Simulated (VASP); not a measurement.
Method: PBEsol GGA, VASP's PBE PAW potentials (set 64) (plane waves; VASP).

Input for VASP

File KPOINTS:
```
Automatic mesh
0
G
 5 5 7
0 0 0
```

### INCAR
```
SYSTEM = ZnF2
PREC = Accurate
ENCUT = 620
EDIFF = 1E-6
NELM = 100
ALGO = Normal
LREAL = .FALSE.
LASPH = .TRUE.
ISMEAR = 0
SIGMA = 0.05
GGA = PS
LMAXMIX = 4
LWAVE = .FALSE.
LCHARG = .FALSE.
IBRION = 2
ISIF = 3
NSW = 40
EDIFFG = -0.02
PSTRESS = 100
```

### POSCAR
```
ZnF2
1.0
  4.6441448742   0.0000000000   0.0000000000
  0.0000000000   4.6441448742   0.0000000000
  0.0000000000   0.0000000000   3.1141315388
Zn F
2 4
Cartesian
  0.0000000000   0.0000000000   3.1141315388
  2.3220724371   2.3220724371   1.5570657694
  1.4058133600   1.4058133600   0.0000000000
  3.7278857971   0.9162590771   1.5570657694
  0.9162590771   3.7278857971   1.5570657694
  3.2383315142   3.2383315142   3.1141315388
```

POTCAR, in this order: Zn F (PBE.64 set). Program: vasp_std.

Energy and stress use the plane-wave basis of the starting cell.

Question: What does the run give for the energy per atom (σ→0), volume per atom, band gap (on the k-mesh)?

Answer: 
```
Quantity                           Value
------------------------  --------------
energy per atom (σ→0)     -4.095 eV/atom
band gap (on the k-mesh)         3.41 eV
volume per atom            10.81 Å³/atom
```

### OSZICAR
```
...
       N       E                     dE             d eps       ncg     rms          rms(c)
DAV:   1    -0.245703669926E+02    0.49621E-03   -0.18871E-01  1488   0.344E+00    0.335E-01
DAV:   2    -0.245697552445E+02    0.61175E-03   -0.80351E-03  1796   0.980E-01    0.188E-01
DAV:   3    -0.245691855343E+02    0.56971E-03   -0.36875E-04  2339   0.275E-01    0.552E-02
DAV:   4    -0.245691479655E+02    0.37569E-04   -0.15721E-04  2108   0.127E-01    0.106E-02
DAV:   5    -0.245691494584E+02   -0.14929E-05   -0.21708E-05  1600   0.472E-02    0.418E-03
DAV:   6    -0.245691492690E+02    0.18944E-06   -0.85153E-07   940   0.235E-02
   6 F= -.20521117E+02 E0= -.20521117E+02  d E =-.119009E-02
```

The compound is ZnF2 in the rutile structure. This run relaxes it under an external pressure of 10 GPa. F and E0 in the last line of OSZICAR therefore include the term pressure times volume (they are enthalpies), while the energy per atom in the table leaves it out. Symmetry was kept, so distortions that lower it aren't found.
